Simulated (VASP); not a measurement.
Here is the system:

```
CELL_PARAMETERS angstrom
      4.46649    -2.76226     0.00000
      4.46649     2.76226     0.00000
      0.00000     0.00000     4.86985
ATOMIC_POSITIONS crystal
  Si 0.32740 0.02661 0.72916
  Si 0.67260 0.97339 0.22916
  Si 0.97339 0.67260 0.72916
  Si 0.02661 0.32740 0.22916
  N  0.34291 0.09568 0.38461
  N  0.65709 0.90432 0.88461
  N  0.90432 0.65709 0.38461
  N  0.09568 0.34291 0.88461
  O  0.20933 0.79067 0.77972
  O  0.79067 0.20933 0.27972
```

These are PBEsol GGA, VASP's PBE PAW potentials (set 64) (plane waves; VASP 6.6.1) values and carry that method's errors. Numerical set-up: 520 eV cut-off, 6×6×6 Γ-centred mesh, Gaussian smearing of 0.010 eV, potentials Si N O.

Question: Give the direction-averaged independent-particle dielectric function (no local fields, no excitons; a broadening of 0.1 eV leaves a tail below the gap, and fine structure carries the noise of the k-mesh).

Answer: 
```
ħω (eV)     ε₁    ε₂
-------  -----  ----
0.00      3.52  0.00
0.40      3.52  0.00
0.80      3.53  0.00
1.30      3.56  0.01
1.70      3.59  0.01
2.10      3.63  0.01
2.60      3.70  0.02
3.00      3.77  0.02
3.40      3.86  0.02
3.90      4.00  0.03
4.30      4.14  0.04
4.70      4.33  0.05
5.20      4.65  0.08
5.60      5.01  0.14
6.00      5.59  0.32
6.50      6.45  1.15
6.90      6.68  2.40
7.30      5.88  3.95
7.80      4.67  3.72
8.20      4.92  3.99
8.60      4.09  4.13
9.10      3.49  5.11
9.50      2.95  4.67
9.90      2.26  4.43
10.40     2.18  4.36
10.80     1.60  5.10
11.20     0.85  4.59
11.60     0.71  4.14
12.10     0.38  4.09
12.50     0.15  3.66
13.00    -0.09  3.39
13.40    -0.27  2.88
13.80     0.08  2.72
14.30    -0.04  2.75
14.70    -0.16  2.80
15.10    -0.51  2.47
15.60    -0.54  2.08
16.00    -0.53  1.87
16.40    -0.51  1.77
16.90    -0.40  1.61
```
ε₂ peaks at 9.1 eV (height 5.1), 10.8 eV (height 5.1); ε₁(0) averages 3.52, so the electronic refractive index below the gap tends to √3.52 = 1.87.

The structure comes from a computed database's Si2N2O entry (Cmc2_1), a phase known from measurement. It was relaxed first.
